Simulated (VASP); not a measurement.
These are LDA (Ceperley-Alder, Perdew-Zunger), VASP's LDA PAW potentials (set 64) (plane waves; VASP) values and carry that method's errors.

Input for VASP

POSCAR:
```
Rb2O2
4.9373030
 -0.4132916969   0.5886008488   0.6947941549
  0.4132916969  -0.5886008488   0.6947941549
  0.4132916969   0.5886008488  -0.6947941549
Rb O
2 2
direct
  0.2547907335   0.2547907335   0.0000000000
  0.7452092665   0.7452092665   0.0000000000
  0.6276270469   0.0000000000   0.6276270469
  0.3723729531   0.0000000000   0.3723729531
```

### INCAR
```
ALGO = Normal
EDIFF = 1E-7
ENCUT = 520
ICHARG = 11
ISMEAR = 0
LASPH = .TRUE.
LCHARG = .FALSE.
LMAXMIX = 4
LORBIT = 11
LREAL = .FALSE.
LWAVE = .FALSE.
NELM = 100
PREC = Accurate
SIGMA = 0.05
SYSTEM = Rb2O2
```

File KPOINTS:
```
k-points along high-symmetry lines
8
Line-mode
Reciprocal
  0.000000   0.000000   0.000000 ! GAMMA
  0.500000   0.500000  -0.500000 ! X

  0.500000   0.500000  -0.500000 ! X
  0.337509   0.662491  -0.337509 ! F_2

 -0.337509   0.337509   0.337509 ! SIGMA_0
  0.000000   0.000000   0.000000 ! GAMMA

  0.000000   0.000000   0.000000 ! GAMMA
  0.428330  -0.428330   0.428330 ! Y_0

  0.571670   0.428330  -0.428330 ! U_0
  0.500000   0.500000  -0.500000 ! X

  0.000000   0.000000   0.000000 ! GAMMA
  0.000000   0.500000   0.000000 ! R

  0.000000   0.500000   0.000000 ! R
  0.250000   0.250000   0.250000 ! W

  0.250000   0.250000   0.250000 ! W
  0.500000   0.000000   0.000000 ! S

  0.500000   0.000000   0.000000 ! S
  0.000000   0.000000   0.000000 ! GAMMA

  0.000000   0.000000   0.000000 ! GAMMA
  0.000000   0.000000   0.500000 ! T

  0.000000   0.000000   0.500000 ! T
  0.250000   0.250000   0.250000 ! W
```

POTCAR, in this order: Rb_sv O (LDA.64 set). Program: vasp_std. Read from the step before: CHGCAR.

The resulting files:

### OUTCAR
```
 ion  position               nearest neighbor table
   1  0.255  0.255  0.000-   3 2.75   4 2.75   3 2.75   4 2.75   4 2.78   3 2.78   2 3.36   2 3.50
                             2 3.55   2 3.55   2 3.55   2 3.55   2 5.29   2 5.29   2 5.37
   2  0.745  0.745  0.000-   3 2.75   4 2.75   3 2.75   4 2.75   3 2.78   4 2.78   1 3.36   1 3.50
                             1 3.55   1 3.55   1 3.55   1 3.55   1 5.29   1 5.29   1 5.37
   3  0.628  0.000  0.628-   4 1.48   1 2.75   2 2.75   2 2.75   1 2.75   2 2.78   1 2.78
   4  0.372  0.000  0.372-   3 1.48   1 2.75   2 2.75   2 2.75   1 2.75   1 2.78   2 2.78
  LATTYP: Found a body centered orthorhombic cell.
 ALAT       =     4.0810926704
 B/A-ratio  =     1.4241777735
 C/A-ratio  =     1.6811229454
 Subroutine PRICEL returns:
 Original cell was already a primitive cell.
 Subroutine GETGRP returns: Found  8 space group operations
The static configuration has the point symmetry D_2h.
The dynamic configuration has the point symmetry D_2h.
 Subroutine INISYM returns: Found  8 space group operations
   k-points           NKPTS =     88   k-points in BZ     NKDIM =     88   number of bands    NBANDS=     19
   number of dos      NEDOS =    301   number of ions     NIONS =      4
   total plane-waves  NPLWV =  64000
   dimension x,y,z NGX =    40 NGY =   40 NGZ =   40
   dimension x,y,z NGXF=    80 NGYF=   80 NGZF=   80
   ions per type =               2   2
   PREC   = accura    normal or accurate (medium, high low for compatibility)
   ISTART =      0    job   : 0-new  1-cont  2-samecut
   ICHARG =     11    charge: 1-file 2-atom 10-const
   ISPIN  =      1    spin polarized calculation?
   LNONCOLLINEAR =      F non collinear calculations
   LSORBIT =      F    spin-orbit coupling
   INIWAV =      1    electr: 0-lowe 1-rand  2-diag
   ENCUT  =  520.0 eV  38.22 Ry    6.18 a.u.   9.18  9.18  9.18*2*pi/ulx,y,z
   NELM   =    100;   NELMIN=  2; NELMDL= -5     # of ELM steps
   EDIFF  = 0.1E-06   stopping-criterion for ELM
   LREAL  =      F    real-space projection
   NLSPLINE    = F    spline interpolate recip. space projectors
   LMAXMIX     =    4 max onsite mixed and CHGCAR
   VOSKOWN=      0    Vosko Wilk Nusair interpolation
   EDIFFG = 0.1E-05   stopping-criterion for IOM
   NSW    =      0    number of steps for IOM
   NBLOCK =      1;   KBLOCK =      1    inner block; outer block
   IBRION =     -1    ionic relax: 0-MD 1-quasi-New 2-CG
   NFREE  =      0    steps in history (QN), initial steepest desc. (CG)
   ISIF   =      2    stress and relaxation
   ISYM   =      2    0-nonsym 1-usesym 2-fastsym
   TEIN   =    0.0    initial temperature
   TEBEG  =    0.0;   TEEND  =   0.0 temperature during run
   SMASS  =  -3.00    Nose mass-parameter (am)
   PSTRESS=    0.0 pullay stress
   NELECT =      30.0000    total number of electrons
   EFERMI =   0.00;   METHOD = LEGACY
   ISMEAR =     0;   SIGMA  =   0.05  broadening in eV -4-tet -1-fermi 0-gaus
   IALGO  =     38    algorithm
   LDIAG  =      T    sub-space diagonalisation (order eigenvalues)
   IMIX   =      4    mixing-type and parameters
     AMIX     =   0.40;   BMIX     =  1.00
     AMIX_MAG =   1.60;   BMIX_MAG =  1.00
     AMIN     =   0.10
   GGA     = CA    functional components
   VOSKOWN =     0    Vosko Wilk Nusair interpolation
   LHFCALC =     F    Hartree Fock is set to
   LHFONE  =     F    Hartree Fock one center treatment
   AEXX    =    0.0000 exact exchange contribution
   IVDW    =     0    specifies the selected vdW correction
   LEPSILON=     F    determine dielectric tensor
   LRPA    =     F    only Hartree local field effects (RPA)
  energy-cutoff  :      520.00
  volume of cell :       81.37
      direct lattice vectors                 reciprocal lattice vectors
    -2.040546335  2.906100736  3.430409265     0.000000000  0.172051847  0.145755203
     2.040546335 -2.906100736  3.430409265     0.245032417  0.000000000  0.145755203
     2.040546335  2.906100736 -3.430409265     0.245032417  0.172051847  0.000000000
 k-point     1 :   0.0000 0.0000 0.0000  plane waves:    2197
 k-point     2 :   0.0714 0.0714-0.0714  plane waves:    2177
 k-point     3 :   0.1429 0.1429-0.1429  plane waves:    2189
 k-point     4 :   0.2143 0.2143-0.2143  plane waves:    2181
...
```

OSZICAR:
```
       N       E                     dE             d eps       ncg     rms          rms(c)
DAV:   1     0.183610974251E+03    0.18361E+03   -0.15200E+04  3344   0.145E+03
DAV:   2    -0.623422046499E+01   -0.18985E+03   -0.18403E+03  4870   0.286E+02
DAV:   3    -0.174737522889E+02   -0.11240E+02   -0.11162E+02  4499   0.726E+01
DAV:   4    -0.177720154624E+02   -0.29826E+00   -0.29740E+00  5080   0.933E+00
DAV:   5    -0.177758546029E+02   -0.38391E-02   -0.38380E-02  4302   0.110E+00
DAV:   6    -0.177759536632E+02   -0.99060E-04   -0.99053E-04  5081   0.126E-01
DAV:   7    -0.177759547288E+02   -0.10656E-05   -0.10655E-05  4336   0.144E-02
DAV:   8    -0.177759547494E+02   -0.20551E-07   -0.20516E-07  3881   0.165E-03
   1 F= -.17775955E+02 E0= -.17775955E+02  d E =-.158011E-10
```

File OUTCAR:
```
 val. band max:        1.4583556917   @ k =   0.0000   0.0000   0.0000

 cond. band min:       3.2282936284   @ k =   0.1224  -0.1224   0.1224



 k-point     1 :       0.0000    0.0000    0.0000
  band No.  band energies     occupation
      1     -25.1620      2.00000
      2     -24.7430      2.00000
      3     -18.9696      2.00000
      4     -12.6696      2.00000
      5      -9.7945      2.00000
      6      -9.7391      2.00000
      7      -9.1526      2.00000
      8      -8.9319      2.00000
      9      -8.7711      2.00000
     10      -8.5739      2.00000
     11      -4.1267      2.00000
     12      -2.6497      2.00000
     13      -2.6209      2.00000
     14       0.7241      2.00000
     15       1.4584      2.00000
     16       3.3902      0.00000
     17       4.4904      0.00000
     18       5.6535      0.00000
     19       7.0653      0.00000

 k-point     2 :       0.0714    0.0714   -0.0714
  band No.  band energies     occupation
      1     -25.1522      2.00000
      2     -24.7509      2.00000
      3     -18.9767      2.00000
      4     -12.6944      2.00000
      5      -9.7616      2.00000
      6      -9.6850      2.00000
      7      -9.1794      2.00000
      8      -8.9123      2.00000
      9      -8.8311      2.00000
     10      -8.5662      2.00000
     11      -4.1143      2.00000
     12      -2.6375      2.00000
     13      -2.6245      2.00000
     14       0.7415      2.00000
     15       1.4266      2.00000
     16       3.4972      0.00000
     17       4.5559      0.00000
     18       5.6925      0.00000
     19       7.0574      0.00000

 k-point     3 :       0.1429    0.1429   -0.1429
  band No.  band energies     occupation
      1     -25.1247      2.00000
      2     -24.7728      2.00000
      3     -18.9973      2.00000
      4     -12.7617      2.00000
      5      -9.6719      2.00000
      6      -9.5329      2.00000
      7      -9.2443      2.00000
      8      -8.9905      2.00000
...
```

The density is held fixed in this step, so its total energy and stress have no physical meaning.

The structure comes from a computed database's Rb2O2 entry (Immm); how it stands against other phases isn't given here. It was relaxed first, which changed the volume by -8 %.
